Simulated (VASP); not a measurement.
OSZICAR of a VASP run on KMnF₃ (space group Pm-3m):

### OSZICAR
```
       N       E                     dE             d eps       ncg     rms          rms(c)
DAV:   1     0.467256115799E+03    0.46726E+03   -0.24444E+04  1088   0.167E+03
DAV:   2    -0.197332334898E+02   -0.48699E+03   -0.47310E+03  1266   0.496E+02
DAV:   3    -0.571260145171E+02   -0.37393E+02   -0.37175E+02  1206   0.144E+02
DAV:   4    -0.590113337275E+02   -0.18853E+01   -0.18645E+01  1826   0.228E+01
DAV:   5    -0.590367740376E+02   -0.25440E-01   -0.24194E-01  1445   0.236E+00    0.152E+01
DAV:   6    -0.476518513668E+02    0.11385E+02   -0.14235E+01  1336   0.344E+01    0.152E+01
DAV:   7    -0.442659244578E+02    0.33859E+01   -0.18749E+00  1317   0.125E+01    0.104E+01
DAV:   8    -0.453402511771E+02   -0.10743E+01   -0.95592E-01  1104   0.916E+00    0.526E+00
DAV:   9    -0.446972849810E+02    0.64297E+00   -0.41951E-01  1095   0.626E+00    0.115E+00
DAV:  10    -0.450861262170E+02   -0.38884E+00   -0.21643E-01  1086   0.430E+00    0.396E-01
DAV:  11    -0.450990142148E+02   -0.12888E-01   -0.16944E-02  1309   0.109E+00    0.201E-01
DAV:  12    -0.450999474185E+02   -0.93320E-03   -0.44230E-03  1148   0.577E-01    0.122E-01
DAV:  13    -0.451008925800E+02   -0.94516E-03   -0.11941E-03  1138   0.363E-01    0.365E-02
DAV:  14    -0.451011440393E+02   -0.25146E-03   -0.25432E-04  1134   0.150E-01    0.311E-02
DAV:  15    -0.451011031177E+02    0.40922E-04   -0.35453E-05  1789   0.493E-02    0.615E-03
DAV:  16    -0.451012181407E+02   -0.11502E-03   -0.62594E-05  1089   0.729E-02    0.391E-03
DAV:  17    -0.451012209708E+02   -0.28301E-05   -0.26290E-06   858   0.148E-02    0.323E-03
DAV:  18    -0.451012204333E+02    0.53754E-06   -0.73262E-07   775   0.791E-03
   1 F= -.45101220E+02 E0= -.45101220E+02  d E =-.451012E+02  mag=     5.0000
```

**Question.** Which electronic solver shows in the log?

**Answer.** It is blocked Davidson (ALGO = Normal, or the opening steps of other solvers). The INCAR had ALGO = Normal.

**Question.** How was spin treated?

**Answer.** Collinear spin (ISPIN = 2): the summary line carries one mag value, 5.00 μB in the cell.

**Question.** Can the final energy be trusted as converged?

**Answer.** The calculation finished and met its thresholds. It stopped with EDIFF = 1E-6, NELM = 100, NSW = 60 and EDIFFG = -0.02 after 1 ionic step (r2SCAN meta-GGA, plane waves, VASP's PBE PAW potentials (set 64)). The run has a spin-polarised start. With one Mn in the cell, the order is ferromagnetic. Other spin orders were not tried in this run.

The structure comes from a computed database's KMnF3 entry (Pm-3m); how it stands against other phases isn't given here. The cell was free to relax in this r2SCAN run (ISIF = 3), which met its stopping criterion at the starting geometry. The start is the result of an earlier pass.
